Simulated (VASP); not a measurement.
Computed with PBE GGA, VASP's PBE PAW potentials (set 64) (plane waves; VASP).

VASP input:

File KPOINTS:
```
kpoints
0
Gamma
4 5 1
```

INCAR:
```
SYSTEM = TlCl(110) slab
PREC = Normal
ENCUT = 400
EDIFF = 1E-5
NELM = 100
ALGO = Normal
LREAL = .FALSE.
LASPH = .TRUE.
ISMEAR = 0
SIGMA = 0.05
GGA = PE
LMAXMIX = 4
LWAVE = .TRUE.
LCHARG = .FALSE.
NELMIN = 4
LDIPOL = .TRUE.
IDIPOL = 3
DIPOL = 0.5 0.5 0.5
IBRION = 2
ISIF = 2
NSW = 50
EDIFFG = -0.03
```

### POSCAR
```
TlCl(110) slab
1
    5.5064428691     0.0000000000     0.0000000000
    0.0000000000     3.8936431500     0.0000000000
    0.0000000000     0.0000000000    31.7288721621
Tl Cl
6 6
Direct
  0.2500000000   0.0000000000   0.2830670000
  0.7500000000   0.0000000000   0.3698400000
  0.2500000000   0.0000000000   0.4566130000
  0.7500000000   0.0000000000   0.5433870000
  0.2500000000   0.0000000000   0.6301600000
  0.7500000000   0.0000000000   0.7169330000
  0.7500000000   0.5000000000   0.2830670000
  0.2500000000   0.5000000000   0.3698400000
  0.7500000000   0.5000000000   0.4566130000
  0.2500000000   0.5000000000   0.5433870000
  0.7500000000   0.5000000000   0.6301600000
  0.2500000000   0.5000000000   0.7169330000
```

POTCAR, in this order: Tl_d Cl (PBE.64 set). Program: vasp_std.

Task: Estimate the energy per atom (σ→0).

Result: 
energy per atom (σ→0): -2.983 eV/atom

File OSZICAR:
```
...
       N       E                     dE             d eps       ncg     rms          rms(c)
DAV:   1    -0.357887210630E+02    0.20836E-02   -0.20684E+00  1304   0.430E+00    0.391E-01
DAV:   2    -0.357927337993E+02   -0.40127E-02   -0.46272E-02  1392   0.840E-01    0.155E-01
DAV:   3    -0.357926193066E+02    0.11449E-03   -0.13611E-03  1640   0.148E-01    0.112E-01
DAV:   4    -0.357925344583E+02    0.84848E-04   -0.12997E-04  1288   0.489E-02    0.762E-02
DAV:   5    -0.357924633019E+02    0.71156E-04   -0.15555E-04  1120   0.734E-02    0.365E-02
DAV:   6    -0.357924656315E+02   -0.23296E-05   -0.93769E-05  1312   0.321E-02
   8 F= -.35792466E+02 E0= -.35792466E+02  d E =-.165843E-02
```

The cell is a thin slab with vacuum, built from TlCl (CsCl type): (110) face.
